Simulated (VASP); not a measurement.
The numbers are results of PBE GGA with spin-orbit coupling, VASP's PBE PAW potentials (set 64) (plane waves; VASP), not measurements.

Input for VASP

### INCAR
```
! general
SYSTEM     = AlB2
PREC       = Accurate
ENCUT      = 520
LREAL      = .FALSE.
LASPH      = .TRUE.

! electronic loop
EDIFF      = 1E-6
NELM       = 100
ALGO       = Normal

! smearing
ISMEAR     = 1
SIGMA      = 0.1

! functional
GGA        = PE
GGA_COMPAT = .FALSE.

! spin
MAGMOM     = 9*0
LSORBIT    = .TRUE.

! ions
ISIF       = 2

! output
LWAVE      = .FALSE.
LCHARG     = .FALSE.
```

POSCAR:
```
AlB2
1
    1.5050000000    -2.6067360000     0.0000000000
    1.5050000000     2.6067360000     0.0000000000
    0.0000000000     0.0000000000     3.2600000000
Al B
1 2
Direct
  0.0000000000   0.0000000000   0.0000000000
  0.3333330000   0.6666670000   0.5000000000
  0.6666670000   0.3333330000   0.5000000000
```

### KPOINTS
```
Regular mesh
0
G
  9 9 7
0 0 0
```

POTCAR, in this order: Al B (PBE.64 set). Program: vasp_ncl.

**Question.** What does the run give for the energy per atom (σ→0), band gap (on the k-mesh)?

**Answer.** 
| Item | Result |
|---|---|
| energy per atom (σ→0) | -5.754 eV/atom |
| band gap (on the k-mesh) | none (metal, semimetal or under 0.01 eV) |

**OSZICAR**
```
...
DAV:   6    -0.174639187069E+02    0.13544E+01   -0.18785E+00  1760   0.101E+01    0.258E+00
DAV:   7    -0.172666037567E+02    0.19731E+00   -0.70934E-01  1944   0.627E+00    0.916E-01
DAV:   8    -0.172676190464E+02   -0.10153E-02   -0.56066E-02  1712   0.210E+00    0.467E-01
DAV:   9    -0.172635973840E+02    0.40217E-02   -0.86695E-03  1696   0.723E-01    0.184E-01
DAV:  10    -0.172636641064E+02   -0.66722E-04   -0.67547E-04  2064   0.208E-01    0.692E-02
DAV:  11    -0.172636251347E+02    0.38972E-04   -0.13400E-04  1776   0.930E-02    0.105E-02
DAV:  12    -0.172636251132E+02    0.21560E-07   -0.30723E-06  2008   0.173E-02
   1 F= -.17263625E+02 E0= -.17263376E+02  d E =-.747427E-03  mag=    -0.0000     0.0000     0.0000
```

The compound is AlB2 in the AlB2 type structure. The cell was not relaxed at this level.
